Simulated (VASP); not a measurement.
# AlZn (P6_3/mmc) in VASP: reference runs, part 2 of 3

VASP 6.6.1.

### 3 Single point, PBE (atoms moved at random, drawn with an rms of 0.05 Å)

INCAR reads:

```
SYSTEM = AlZn
ALGO     = Normal         ! electronic algorithm
EDIFF    = 1E-7           ! SCF threshold, eV
ENCUT    = 520            ! plane-wave cutoff, eV
GGA      = PE             ! functional
ISIF     = 2              ! what is computed and relaxed
ISMEAR   = -1             ! smearing method
LASPH    = .TRUE.         ! aspherical terms in the spheres
LCHARG   = .TRUE.         ! write CHGCAR
LELF     = .TRUE.         ! ELF
LREAL    = .FALSE.        ! projectors in reciprocal space
LVHAR    = .TRUE.       
LWAVE    = .FALSE.        ! write WAVECAR
NBANDS   = 23             ! bands
NELM     = 60             ! most SCF steps
PREC     = Accurate       ! precision mode
SIGMA    = 0.05           ! smearing width, eV
```

KPOINTS reads:

```
k-points
0
G
  8 8 6
  0 0 0
```

POSCAR reads:

```
AlZn
1.0
    4.0729700000      0.0000000000      0.0000000000
   -2.0364800000      3.5272900000      0.0000000000
    0.0000000000      0.0000000000      4.9161200000
Al Zn
2 2
Direct
    0.3385740000      0.6641370000      0.2482660000
    0.6572050000      0.3360880000      0.7508370000
    0.0091710000      0.0079050000     -0.0021970000
    0.0106760000     -0.0000640000      0.5081360000
```

Potentials or basis: VASP PAW PBE potentials, release 64 (Al, Zn).

Launch:

```console
> cat potpaw_PBE.64/Al/POTCAR potpaw_PBE.64/Zn/POTCAR > POTCAR
> mpirun -np 1 vasp_std > vasp.out
```

OUTCAR:

```text
SYSTEM = AlZn
   EDIFF = 1E-7
   ENCUT = 520
   GGA = PE
   ISIF = 2
   ISMEAR = -1
   LASPH = .TRUE.
   LREAL = .FALSE.
   NELM = 60
   PREC = Accurate

 ion  position               nearest neighbor table
   1  0.339  0.664  0.248-   3 2.62   3 2.67   4 2.67   4 2.67   3 2.67   4 2.69   2 3.34   2 3.36

   2  0.657  0.336  0.751-   4 2.57   3 2.59   4 2.63   3 2.66   3 2.69   4 2.71   1 3.34   1 3.36

   3  0.009  0.008  0.998-   4 2.41   4 2.51   2 2.59   1 2.62   2 2.66   1 2.67   1 2.67   2 2.69

   4  0.011  1.000  0.508-   3 2.41   3 2.51   2 2.57   2 2.63   1 2.67   1 2.67   1 2.69   2 2.71

  LATTYP: Found a hexagonal cell.
 ALAT       =     4.0729700000
 C/A-ratio  =     1.2070111000

  Lattice vectors:

 A1 = (   4.0729700000,   0.0000000000,   0.0000000000)
 A2 = (  -2.0364800000,   3.5272900000,   0.0000000000)
 A3 = (   0.0000000000,   0.0000000000,   4.9161200000)

Analysis of symmetry for initial positions (statically):
=====================================================================
 Subroutine PRICEL returns:
 Original cell was already a primitive cell.

 Routine SETGRP: Setting up the symmetry group for a
 hexagonal supercell.

 Subroutine GETGRP returns: Found  1 space group operations
 (whereof  1 operations were pure point group operations)
 out of a pool of 24 trial point group operations.

The static configuration has the point symmetry C_1 .

Analysis of symmetry for dynamics (positions and initial velocities):
=====================================================================
 Subroutine PRICEL returns:
 Original cell was already a primitive cell.

 Routine SETGRP: Setting up the symmetry group for a
 hexagonal supercell.

 Subroutine GETGRP returns: Found  1 space group operations
 (whereof  1 operations were pure point group operations)
 out of a pool of 24 trial point group operations.

The dynamic configuration has the point symmetry C_1 .

 Subroutine INISYM returns: Found  1 space group operations
 (whereof  1 operations are pure point group operations),
 and found     1 'primitive' translations

[... 119 lines left out ...]
  volume/ion in A,a.u.               =      17.66       119.15
  Fermi-wavevector in a.u.,A,eV,Ry     =   1.230619  2.325533 20.604979  1.514423
  Thomas-Fermi vector in A             =   2.365461
   LORBIT       =      0    0 simple, 1 ext, 2 COOP (PROOUT), +10 PAW based schemes
   GGA     = PE    functional components
   LHFCALC =     F    Hartree Fock is set to
   AEXX    =    0.0000 exact exchange contribution
   IVDW    =     0    specifies the selected vdW correction
   LEPSILON=     F    determine dielectric tensor
   LRPA    =     F    only Hartree local field effects (RPA)
 non-spin polarized calculation
  energy-cutoff  :      520.00
  volume of cell :       70.63
 maximum number of plane-waves:      1920
   NGX = 15   NGY = 15   NGZ = 19

 number of electron      29.9999994 magnetization

 Free energy of the ion-electron system (eV)
  ---------------------------------------------------
  ext. energy  EPLUGINS =         0.00000000
  ---------------------------------------------------
  free energy    TOTEN  =        -9.21528721 eV

  energy without entropy =       -9.20251208  energy(sigma->0) =       -9.20889965

 E-fermi :   4.6045     XC(G=0): -10.2766

 val. band max:        4.6018092956   @ k =   0.5000  -0.1250  -0.3333
 cond. band min:       4.6074555183   @ k =   0.3750   0.1250   0.3333
 fundamental gap:      0.0056462227
 Fermi energy:         4.6045264307

 k-point     1 :       0.0000    0.0000    0.0000
  band No.  band energies     occupation
      1      -5.5064      2.00000
      2      -3.8378      2.00000
      3      -3.5805      2.00000
      4      -3.5476      2.00000
      5      -3.2591      2.00000
      6      -3.2485      2.00000
[... 613 lines left out ...]
     22      12.0467      0.00000
     23      12.8102      0.00000

 [... further k-points ...]

------------------------ aborting loop because EDIFF is reached ----------------------------------------

  FORCE on cell =-STRESS in cart. coord.  units (eV):
  Direction    XX          YY          ZZ          XY          YZ          ZX
  --------------------------------------------------------------------------------------
  -------------------------------------------------------------------------------------
  Total       -0.0031458      0.1898104      0.6019685      0.4691454      0.0258430     -0.0093024
  in kB       -0.0713624      4.3058182     13.6555591     10.6424878      0.5862446     -0.2110237
  external PRESSURE =       5.9633383 kB  Pullay stress =       0.0000000 kB

 VOLUME and BASIS-vectors are now :
 -----------------------------------------------------------------------------
  energy-cutoff  :      520.00
  volume of cell :       70.63
      direct lattice vectors                 reciprocal lattice vectors
     4.072970000  0.000000000  0.000000000     0.245521082  0.141751535  0.000000000
    -2.036480000  3.527290000  0.000000000     0.000000000  0.283503766  0.000000000
     0.000000000  0.000000000  4.916120000     0.000000000  0.000000000  0.203412447

 POSITION                                       TOTAL-FORCE (eV/Angst)
 -----------------------------------------------------------------------------------
      0.02650      2.34260      1.22051         0.058044      0.092512      0.053503
      1.99234      1.18548      3.69120         0.329268      0.064834      0.037596
      0.02125      0.02788      4.90532        -0.163171     -0.120393      0.415125
     -1.99287      3.52706      2.49806        -0.224141     -0.036953     -0.506225
 -----------------------------------------------------------------------------------
    total drift:                                0.000457      0.000104     -0.000182

  FREE ENERGIE OF THE ION-ELECTRON SYSTEM (eV)
  ---------------------------------------------------
  free  energy   TOTEN  =        -9.2152872142 eV

  energy  without entropy=       -9.2025120837  energy(sigma->0) =       -9.20889965
```

OSZICAR:

```text
N       E                     dE             d eps       ncg     rms          rms(c)
DAV:   1     0.142506049062E+03    0.14251E+03   -0.13988E+04  9016   0.156E+03
DAV:   2    -0.244653977291E+01   -0.14495E+03   -0.13878E+03  9219   0.298E+02
DAV:   3    -0.962816704039E+01   -0.71816E+01   -0.71262E+01 11060   0.708E+01
DAV:   4    -0.972619645032E+01   -0.98029E-01   -0.97996E-01 10101   0.799E+00
DAV:   5    -0.972841857629E+01   -0.22221E-02   -0.22221E-02 11337   0.115E+00    0.535E+00
DAV:   6    -0.926469403665E+01    0.46372E+00   -0.28990E+00 10871   0.367E+01    0.387E+00
DAV:   7    -0.922595089473E+01    0.38743E-01   -0.25346E-01 11287   0.866E+00    0.183E+00
DAV:   8    -0.921599746845E+01    0.99534E-02   -0.18913E-02 10788   0.113E+00    0.229E-01
DAV:   9    -0.921523888666E+01    0.75858E-03   -0.30377E-03 11000   0.113E+00    0.482E-02
DAV:  10    -0.921528366095E+01   -0.44774E-04   -0.30114E-04 11405   0.218E-01    0.219E-02
DAV:  11    -0.921528750515E+01   -0.38442E-05   -0.25761E-05 10922   0.149E-01    0.918E-03
DAV:  12    -0.921528765580E+01   -0.15065E-06   -0.41273E-06 11022   0.420E-02    0.258E-03
DAV:  13    -0.921528736300E+01    0.29280E-06   -0.82022E-07 10571   0.837E-03    0.964E-04
DAV:  14    -0.921528724627E+01    0.11674E-06   -0.56603E-08  6223   0.394E-03    0.330E-04
DAV:  15    -0.921528721418E+01    0.32085E-07   -0.21247E-08  5866   0.255E-03
   1 F= -.92152872E+01 E0= -.92088996E+01  d E =-.127751E-01
```

Wall time 2.3 min (1 thread of Intel Xeon Platinum 8559C (Emerald Rapids), shared host); peak memory 0.37 GiB.

What came out:

```
Free energy            : -9.2153 eV
Pressure               : 0.6 GPa
Largest force          : 0.555 eV/Å
Band gap on the k mesh : none (metal or under the smearing width)
```

Forces in eV/Å, atoms in the order of the input:
```
Al   0.058  0.093  0.054
Al   0.329  0.065  0.038
Zn  -0.163 -0.120  0.415
Zn  -0.224 -0.037 -0.506
```

### 4 Equation of state, PBE, 16.60 Å³/atom (volume scaled by 0.94)

INCAR reads:

```
PREC     = Accurate       # precision mode
ENCUT    = 520            # plane-wave cutoff, eV
EDIFF    = 1E-7           # SCF threshold, eV
ISMEAR   = -1             # smearing method
SIGMA    = 0.05           # smearing width, eV
LREAL    = False          # projectors in reciprocal space
LASPH    = True           # aspherical terms in the spheres
NELM     = 100            # most SCF steps
ALGO     = Normal         # electronic algorithm
ISIF     = 2              # what is computed and relaxed
LWAVE    = False          # write WAVECAR
LCHARG   = False          # write CHGCAR
GGA      = PE             # functional
NBANDS   = 23             # bands
```

KPOINTS reads:

```
regular mesh
0
Gamma
  8 8 6
```

POSCAR reads:

```
AlZn
1.0
    3.9898248332      0.0000000000      0.0000000000
   -1.9949075187      3.4552842854      0.0000000000
    0.0000000000      0.0000000000      4.8157628608
Al Zn
2 2
Direct
    0.3333300000      0.6666700000      0.2500000000
    0.6666700000      0.3333300000      0.7500000000
    0.0000000000      0.0000000000      0.0000000000
    0.0000000000      0.0000000000      0.5000000000
```

Launch:

```console
> cat potpaw_PBE.64/Al/POTCAR potpaw_PBE.64/Zn/POTCAR > POTCAR
> mpirun -np 1 vasp_std > vasp.out
```

Run time: 57 s. Hardware: 1 thread of Intel Xeon Platinum 8559C (Emerald Rapids), shared host; peak memory 0.24 GiB.

The run converged. Its results:

```yaml
Free_energy: -9.1753 eV
Pressure: 4.9 GPa
Band_gap_on_the_k_mesh: none (metal or under the smearing width)
```

### 5 Equation of state, PBE, 16.95 Å³/atom (volume scaled by 0.96)

INCAR reads:

```
PREC = Accurate ; ENCUT = 520
EDIFF = 1E-7 ; ISMEAR = -1
SIGMA = 0.05 ; LREAL = F
LASPH = T ; NELM = 60
ALGO = Normal ; ISIF = 2
LWAVE = F ; LCHARG = F
GGA = PE ; NBANDS = 23
```

KPOINTS is that of step 4.

POSCAR reads:

```
AlZn
1.0
    4.0179231170      0.0000000000      0.0000000000
   -2.0089566261      3.4796180751      0.0000000000
    0.0000000000      0.0000000000      4.8496778011
Al Zn
2 2
Direct
    0.3333300000      0.6666700000      0.2500000000
    0.6666700000      0.3333300000      0.7500000000
    0.0000000000      0.0000000000      0.0000000000
    0.0000000000      0.0000000000      0.5000000000
```

Launch:

```console
> cat potpaw_PBE.64/Al/POTCAR potpaw_PBE.64/Zn/POTCAR > POTCAR
> mpirun -np 1 vasp_std > vasp.out
```

Run time: 52 s. Hardware: 1 thread of Intel Xeon Platinum 8559C (Emerald Rapids), shared host; peak memory 0.24 GiB.

It converged, with:

```yaml
Free_energy: -9.2112 eV
Pressure: 3.2 GPa
Band_gap_on_the_k_mesh: none (metal or under the smearing width)
```

### 6 Equation of state, PBE, 17.30 Å³/atom (volume scaled by 0.98)

INCAR reads:

```
PREC = Accurate
ENCUT = 520
EDIFF = 1E-7
ISMEAR = -1
SIGMA = 0.05
LREAL = F
LASPH = T
NELM = 80
ALGO = Normal
ISIF = 2
LWAVE = F
LCHARG = F
GGA = PE
NBANDS = 23
```

KPOINTS reads:

```
Automatic mesh
0
Gamma
  8 8 6
```

POSCAR reads:

```
AlZn
1.0
    4.0456338072      0.0000000000      0.0000000000
   -2.0228119372      3.5036161994      0.0000000000
    0.0000000000      0.0000000000      4.8831249119
Al Zn
2 2
Direct
    0.3333300000      0.6666700000      0.2500000000
    0.6666700000      0.3333300000      0.7500000000
    0.0000000000      0.0000000000      0.0000000000
    0.0000000000      0.0000000000      0.5000000000
```

Potentials or basis: VASP PAW PBE potentials, release 64 (Al, Zn).

Launch:

```console
> cat potpaw_PBE.64/Al/POTCAR potpaw_PBE.64/Zn/POTCAR > POTCAR
> mpirun -np 1 vasp_std > vasp.out
```

Run time: 56 s. Hardware: 1 thread of Intel Xeon Platinum 8559C (Emerald Rapids), shared host; peak memory 0.25 GiB.

Results (log left out):

```
Free energy            : -9.2330 eV
Pressure               : 1.7 GPa
Band gap on the k mesh : none (metal or under the smearing width)
```

### 7 Equation of state, PBE, 18.01 Å³/atom (volume scaled by 1.02)

INCAR reads:

```
  PREC = Accurate
  ENCUT = 520
  EDIFF = 1E-7
  ISMEAR = -1
  SIGMA = 0.05
  LREAL = F
  LASPH = T
  NELM = 60
  ALGO = Normal
  ISIF = 2
  LWAVE = F
  LCHARG = F
  GGA = PE
  NBANDS = 23
```

KPOINTS reads:

```
regular mesh
0
Gamma
  8 8 6
```

POSCAR reads:

```
AlZn
1.0
    4.0999440974      0.0000000000      0.0000000000
   -2.0499670156      3.5506502172      0.0000000000
    0.0000000000      0.0000000000      4.9486780349
Al Zn
2 2
Direct
    0.3333300000      0.6666700000      0.2500000000
    0.6666700000      0.3333300000      0.7500000000
    0.0000000000      0.0000000000      0.0000000000
    0.0000000000      0.0000000000      0.5000000000
```

Launch:

```console
> cat potpaw_PBE.64/Al/POTCAR potpaw_PBE.64/Zn/POTCAR > POTCAR
> mpirun -np 1 vasp_std > vasp.out
```

Run time: 62 s. Hardware: 1 thread of Intel Xeon Platinum 8559C (Emerald Rapids), shared host; peak memory 0.24 GiB.

Results (log left out):

```
Free energy            : -9.2406 eV
Pressure               : -0.8 GPa
Band gap on the k mesh : none (metal or under the smearing width)
```

[end of part 2 of 3]
